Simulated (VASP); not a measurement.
Set up this calculation in VASP 6.6.1, as the native input.

- Task: single point
- Functional: PBE
- Potentials or basis: VASP PAW PBE potentials, release 64 (F, Au, Zn)
- Cutoff: 520 eV
- k mesh: 5 × 5 × 4, shifted
- Occupations: fermi-dirac, width 0.0378 eV
- Spin: no spin polarisation
- Dipole correction: no
- Further INCAR settings: ALGO = Fast; EDIFF = 1e-06; NBANDS = 42

The structure of ZnAuF6 lies in POSCAR:

```
ZnAuF6
1.0
    2.4082035500      4.3614645400      0.0112222200
   -2.3714164500      4.3402258600      0.0486097100
   -0.0467288900     -2.8687178900      4.4719094900
F Au Zn
6 1 1
Direct
    0.2768910000      0.5870620000      0.7573980000
    0.9023830000      0.2325970000      0.7636060000
    0.5808690000      0.8795850000      0.7466260000
    0.7236850000      0.4355470000      0.2526720000
    0.1056910000      0.7616160000      0.2201250000
    0.4274450000      0.0567750000      0.2004130000
    0.9780190000      0.0554330000      0.0503870000
    0.5265500000      0.4959260000      0.5455820000
```

The cell was built by a generator and needn't be a form met in nature.

One way to write it, as run:

INCAR

```
SYSTEM = ZnAuF6
PREC = Accurate
ENCUT = 520
EDIFF = 1E-6
ISMEAR = -1
SIGMA = 0.0378
LREAL = .False.
LASPH = .True.
NELM = 100
ALGO = Fast
ISIF = 2
LWAVE = .False.
LCHARG = .False.
GGA = PE
NBANDS = 42
```

KPOINTS

```
Automatic mesh
0
Gamma
  5 5 4
  0 0 0.5
```

Potentials or basis: VASP PAW PBE potentials, release 64 (F, Au, Zn).

Run with:

```console
$ cat potpaw_PBE.64/F/POTCAR potpaw_PBE.64/Au/POTCAR potpaw_PBE.64/Zn/POTCAR > POTCAR
$ mpirun -np 1 vasp_std > vasp.out
```

It gave:

```
Pressure               : 31.7 GPa
Largest force          : 10.452 eV/Å
Band gap on the k mesh : none (metal or under the smearing width)
```

Caveat: the pressure on the cell as given is tens of GPa; an odd number of electrons without spin polarisation forces a metal; a magnetic or distorted state may lie lower.

It took 7.8 min on 1 thread of Intel(R) Xeon(R) Platinum 8175M CPU @ 2.50GHz (Skylake/Cascade Lake), with other jobs on the host, peak memory 0.35 GiB.
